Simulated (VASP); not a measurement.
# GdCl3 (Fm-3m) in VASP: further runs, part 2 of 2

VASP 6.6.1.

## Step 4: Single point, PBEsol, collinear spin, ferromagnetic start (19.23 Å³/atom)

This run uses another cell than the first one, of 19.23 Å³/atom.

File INCAR:

```
SYSTEM = GdCl3
PREC = Accurate
ENCUT = 520
EDIFF = 1E-6
ISMEAR = 0
SIGMA = 0.05
LREAL = .False.
LASPH = .True.
NELM = 150
ALGO = Normal
ISIF = 2
LWAVE = .False.
LCHARG = .False.
ISPIN = 2
MAGMOM = 7.58 0 0 0
LORBIT = 11
LMAXMIX = 6
GGA = PS
NBANDS = 32
```

File KPOINTS:

```
regular mesh
0
Gamma
  8 8 8
  0 0 0
```

File POSCAR:

```
GdCl3
1.0
    0.0000000000      3.3755611705      3.3755611705
    3.3755611705      0.0000000000      3.3755611705
    3.3755611705      3.3755611705      0.0000000000
Gd Cl
1 3
Direct
    0.0000000000      0.0000000000      0.0000000000
    0.5000000000      0.5000000000      0.5000000000
    0.2500000000      0.2500000000      0.2500000000
    0.7500000000      0.7500000000      0.7500000000
```

On the command line:

```
cat potpaw_PBE.64/Gd/POTCAR potpaw_PBE.64/Cl/POTCAR > POTCAR
mpirun -np 1 vasp_std > vasp.out
```

Wall time 6.6 min (1 thread of Intel Xeon Platinum 8124M at 3.00GHz (Skylake/Cascade Lake), shared host); peak memory 0.32 GiB.

It converged, with:

- Free energy: -25.3505 eV
- Pressure: 3.2 GPa
- Band gap on the k mesh: 1.03 eV
- Net moment: 7.00 μB per cell
- Site moments: Gd +6.75; Cl +0.02, +0.00 (each value once) μB
- Valence electrons inside the program's atomic spheres: Gd 15.00; Cl 5.12, 5.11 (each value once)

Levels at points of the mesh, in eV from the valence-band top:
Spin up:
| k point | band 19 | band 20 | band 21 | band 22 | band 23 | band 24 | band 25 | band 26 | band 27 | band 28 |
| --- | --- | --- | --- | --- | --- | --- | --- | --- | --- | --- |
| (0.00, 0.00, 0.00) | -3.01 | -3.01 | -0.67 | -0.67 | -0.67 | 2.08 | 2.08 | 5.05 | 5.99 | 5.99 |
| (0.50, 0.00, 0.00) | -2.90 | -2.45 | -0.91 | -0.91 | -0.27 | 4.05 | 4.35 | 4.35 | 5.38 | 5.38 |
| (0.50, 0.50, 0.00) | -2.29 | -1.63 | -1.43 | 0.00 | 0.00 | 2.94 | 3.28 | 3.55 | 4.42 | 4.42 |
Spin down:
| k point | band 14 | band 15 | band 16 | band 17 | band 18 | band 19 |
| --- | --- | --- | --- | --- | --- | --- |
| (0.00, 0.00, 0.00) | -0.60 | -0.60 | -0.60 | 1.11 | 1.11 | 1.11 |
| (0.50, 0.00, 0.00) | -0.80 | -0.80 | -0.24 | 1.05 | 1.05 | 1.05 |
| (0.50, 0.50, 0.00) | -1.62 | -0.16 | -0.16 | 1.03 | 1.11 | 1.11 |

Caveat: the cell stands under pressure; the PAW data sets were made with another functional, which shifts forces and pressure a little; spin-orbit coupling is left out, which moves the levels of the heavy elements; a cell with one magnetic atom can't hold antiferromagnetic order, which such compounds often take; semilocal functionals describe open f shells poorly, which spoils levels, moments and volumes.

## Step 5: Single point, PBEsol, collinear spin, ferromagnetic start (19.63 Å³/atom)

This run uses another cell than the first one, of 19.63 Å³/atom.

File INCAR:

```
PREC = Accurate
ENCUT = 520
EDIFF = 1E-6
ISMEAR = 0
SIGMA = 0.05
LREAL = False
LASPH = True
NELM = 150
ALGO = Normal
ISIF = 2
LWAVE = False
LCHARG = False
ISPIN = 2
MAGMOM = 7.58 0 0 0
LORBIT = 11
LMAXMIX = 6
GGA = PS
NBANDS = 32
```

File KPOINTS:

```
Automatic mesh
0
Gamma
  8 8 8
```

File POSCAR:

```
GdCl3
1.0
    0.0000000000      3.3988416383      3.3988416383
    3.3988416383      0.0000000000      3.3988416383
    3.3988416383      3.3988416383      0.0000000000
Gd Cl
1 3
Direct
    0.0000000000      0.0000000000      0.0000000000
    0.5000000000      0.5000000000      0.5000000000
    0.2500000000      0.2500000000      0.2500000000
    0.7500000000      0.7500000000      0.7500000000
```

Potentials or basis: VASP PAW PBE potentials, release 64 (Gd, Cl).

On the command line:

```
cat potpaw_PBE.64/Gd/POTCAR potpaw_PBE.64/Cl/POTCAR > POTCAR
mpirun -np 1 vasp_std > vasp.out
```

OUTCAR:

```text
PREC = Accurate
   ENCUT = 520
   EDIFF = 1E-6
   ISMEAR = 0
   LREAL = False
   LASPH = True
   NELM = 150
   ISIF = 2
   ISPIN = 2
   LORBIT = 11
   GGA = PS

 ion  position               nearest neighbor table
   1  0.000  0.000  0.000-   4 2.94   4 2.94   4 2.94   3 2.94   3 2.94   3 2.94   4 2.94   3 2.94

   2  0.500  0.500  0.500-
   3  0.250  0.250  0.250-   1 2.94   1 2.94   1 2.94   1 2.94
   4  0.750  0.750  0.750-   1 2.94   1 2.94   1 2.94   1 2.94

  LATTYP: Found a face centered cubic cell.
 ALAT       =     6.7976832766
[... 1864 lines left out ...]
     3.398841638  0.000000000  3.398841638     0.147108943 -0.147108943  0.147108943
     3.398841638  3.398841638  0.000000000     0.147108943  0.147108943 -0.147108943

 POSITION                                       TOTAL-FORCE (eV/Angst)
 -----------------------------------------------------------------------------------
      0.00000      0.00000      0.00000        -0.000000     -0.000000     -0.000000
      3.39884      3.39884      3.39884        -0.000000     -0.000000     -0.000000
      1.69942      1.69942      1.69942        -0.000000      0.000000     -0.000000
      5.09826      5.09826      5.09826         0.000000     -0.000000      0.000000
 -----------------------------------------------------------------------------------
    total drift:                               -0.000000      0.000000      0.000000

  FREE ENERGIE OF THE ION-ELECTRON SYSTEM (eV)
  ---------------------------------------------------
  free  energy   TOTEN  =       -25.3742443426 eV

  energy  without entropy=      -25.3742443426  energy(sigma->0) =      -25.37424434

 total charge

# of ion       s       p       d       f       tot
--------------------------------------------------
    1        2.006   5.595   0.329   7.056  14.986
    2        1.604   3.507   0.000   0.000   5.111
    3        1.597   3.508   0.000   0.000   5.106
    4        1.597   3.508   0.000   0.000   5.106
--------------------------------------------------
tot          6.805  16.118   0.329   7.056  30.308

 magnetization (x)

# of ion       s       p       d       f       tot
--------------------------------------------------
    1       -0.007  -0.076   0.040   6.793   6.749
    2        0.001   0.022   0.000   0.000   0.023
    3        0.000   0.004   0.000   0.000   0.004
    4        0.000   0.004   0.000   0.000   0.004
--------------------------------------------------
tot         -0.005  -0.047   0.040   6.793   6.781
```

OSZICAR:

```text
N       E                     dE             d eps       ncg     rms          rms(c)
DAV:   1     0.291332903582E+03    0.29133E+03   -0.14946E+04  5544   0.556E+03
DAV:   2     0.174871305297E+02   -0.27385E+03   -0.24473E+03  5984   0.714E+02
[... 38 lines left out ...]
DAV:  41    -0.253743032660E+02    0.76285E-04   -0.12096E-04  6856   0.413E-01    0.967E-02
DAV:  42    -0.253742757856E+02    0.27480E-04   -0.45844E-05  6752   0.230E-01    0.966E-02
DAV:  43    -0.253742571803E+02    0.18605E-04   -0.14165E-05  5336   0.206E-01    0.792E-02
DAV:  44    -0.253742479490E+02    0.92313E-05   -0.12636E-05  5776   0.169E-01    0.729E-02
DAV:  45    -0.253742445378E+02    0.34111E-05   -0.79896E-06  5656   0.134E-01    0.740E-02
DAV:  46    -0.253742443426E+02    0.19526E-06   -0.51628E-06  3928   0.530E-02
   1 F= -.25374244E+02 E0= -.25374244E+02  d E =-.686311E-12  mag=     7.0000
```

stdout:

```text
POSCAR found type information on POSCAR GdCl
 POSCAR found :  2 types and       4 ions
 scaLAPACK will be used
 -----------------------------------------------------------------------------
|                                                                             |
|                                                                             |
|     You enforced a specific xc type in the INCAR file but a different       |
|     I HOPE YOU KNOW WHAT YOU ARE DOING!                                     |
|                                                                             |
 -----------------------------------------------------------------------------

 LDA part: xc-table for (Slater+PW92), standard interpolation
 POSCAR, INCAR and KPOINTS ok, starting setup
 FFT: planning ... GRIDC
 FFT: planning ... GRID_SOFT
 FFT: planning ... GRID
 WAVECAR not read
 entering main loop
```

Wall time 6.6 min (1 thread of Intel Xeon Platinum 8124M at 3.00GHz (Skylake/Cascade Lake), shared host); peak memory 0.32 GiB.

Results:

```yaml
Free_energy: -25.3742 eV
Pressure: 1.4 GPa
Band_gap_on_the_k_mesh: 0.97 eV
Net_moment: 7.00 μB per cell
Site_moments: Gd +6.75; Cl +0.02, +0.00 (each value once) μB
Valence_electrons_inside_the_program's_atomic_spheres: Gd 14.99; Cl 5.11
```

Caveat: the PAW data sets were made with another functional, which shifts forces and pressure a little; spin-orbit coupling is left out, which moves the levels of the heavy elements; a cell with one magnetic atom can't hold antiferromagnetic order, which such compounds often take; semilocal functionals describe open f shells poorly, which spoils levels, moments and volumes.

## Step 6: The runs side by side

| cell | gap on the mesh (eV) | pressure (GPa) | moment (μB) |
| --- | --- | --- | --- |
| a = 4.537 Å, angles 60.0°, 4 atoms | 1.43 | 21.2 | 7.00 |
| a = 4.711 Å, angles 60.0°, 4 atoms | 1.13 | 6.8 | 7.00 |
| a = 4.774 Å, angles 60.0°, 4 atoms | 1.03 | 3.2 | 7.00 |
| a = 4.807 Å, angles 60.0°, 4 atoms | 0.97 | 1.4 | 7.00 |

Alike in all rows: task single point; level PBEsol; potentials or basis VASP PAW PBE potentials, release 64 (Gd, Cl); spin collinear, ferromagnetic start; k mesh 8 × 8 × 8; cutoff (eV) 520; smearing gaussian 0.05 eV.

Caveats: the PAW data sets were made with another functional, which shifts forces and pressure a little; spin-orbit coupling is left out, which moves the levels of the heavy elements; a cell with one magnetic atom can't hold antiferromagnetic order, which such compounds often take; semilocal functionals describe open f shells poorly, which spoils levels, moments and volumes; the cell stands under pressure (at least some runs).

Absolute energies hang on the potentials; compare differences alone.
